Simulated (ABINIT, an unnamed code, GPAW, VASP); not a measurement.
# NaCl (Fm-3m, 2 atoms in the cell) computed with different codes at matched settings

Self-consistent single point, at a second geometry (lattice scaled by 0.98). First geometry:

```
CELL_PARAMETERS angstrom
      0.00000     2.82000     2.82000
      2.82000     0.00000     2.82000
      2.82000     2.82000     0.00000
ATOMIC_POSITIONS crystal
  Na 0.00000 0.00000 0.00000
  Cl 0.50000 0.50000 0.50000
```

Shared settings, as the unnamed code writes them: kpoints.mp_grid.grid = 10 10 10; scf.occupations.method = fermi_dirac; scf.occupations.width = 0.0015 Ry. Potentials and cutoffs stand in the table.

```csv
code,model,ΔF from the first geometry (meV/atom),pressure (GPa),gap on the mesh (eV),cutoff
GPAW,"PBE, GPAW PAW datasets PBE (gpaw-data 1.0.1)",13.4,2.60,5.358,800 eV
VASP,"PBE, VASP's PBE PAW potentials (set 64)",–,–,5.346,300 eV
unnamed code,"PBE, default PAW files",13.5,2.62,5.352,default
ABINIT,"PBE, PAW (JTH v2.0 PBE PAW)",15.3,2.50,5.344,30 Ha
```

A dash marks a value that a program does not give, or that is left out as unsure.

Gaps are read on the mesh.

The spread over the programs that give each value: ΔF from the first geometry within 1.9 meV/atom; pressure within 0.12 GPa; gap on the mesh within 0.014 eV.

The unnamed code's pressure is given at a fixed set of plane waves, as the other plane-wave codes print theirs.

VASP's run is marked for a possible Pulay error in its stress at this cutoff; no cutoff test was made. ABINIT gives the highest ΔF but the lowest pressure, which points to an incomplete basis at 30 Ha, so the spread in these two columns shouldn't be read as a difference between the programs at convergence.

The starting cell has typed, rounded lattice constants, without a prior relaxation at this level. For this run, on top of that: lattice scaled by 0.98.

Left out of this page: Quantum ESPRESSO, CP2K, Elk, FLEUR and SIESTA (not drawn, or without a comparable value).

Keys are those of the unnamed code.
